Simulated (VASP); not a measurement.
```
CdS
1.0
    0.00000     2.88059     2.88059
    2.88059     0.00000     2.88059
    2.88059     2.88059     0.00000
Cd S
1 1
Direct
  0.00000   0.00000   0.00000
  0.25000   0.25000   0.25000
```

These are LDA (Ceperley-Alder, Perdew-Zunger), VASP's LDA PAW potentials (set 64) (plane waves; VASP) values and carry that method's errors. Run with 480 eV cut-off, 10×10×10 Γ-centred mesh, Gaussian smearing of 0.050 eV, potentials Cd S.

Stress in GPa, positive for a compressed cell; the cube axes lie along x, y and z, and the ions stay on their sites.

```tsv
strain	σxx	σyy	σzz
none	0.35	0.35	0.35
εzz = +0.5 %	0.04	0.04	-0.07
εzz = -0.5 %	0.67	0.67	0.76
εzz = +1.0 %	-0.26	-0.26	-0.47
εzz = -1.0 %	1.00	1.00	1.18
εzz = +1.5 %	-0.55	-0.55	-0.88
εzz = -1.5 %	1.34	1.34	1.61
εzz = +2.0 %	-0.84	-0.84	-1.28
εzz = -2.0 %	1.69	1.69	2.04
```

Task: Fit C11 and C12 to these rows, and predict the stress for εzz = -3.0 %.

Result: Least squares on Δσ_i = −C11 ε_i − C12 (ε_j + ε_k) over all components shown gives C11 = 83 GPa and C12 = 63 GPa, and so σxx, σyy, σzz = 2.24, 2.24, 2.84 GPa. The run gave 2.42, 2.42, 2.91 GPa; the difference holds the non-linear terms and numerical noise.

Left out are shears, moved atoms, failed runs and, from the fit, strains over 2.5 %.

The compound is CdS in the zinc blende structure, a metastable form; wurtzite is the usual one.
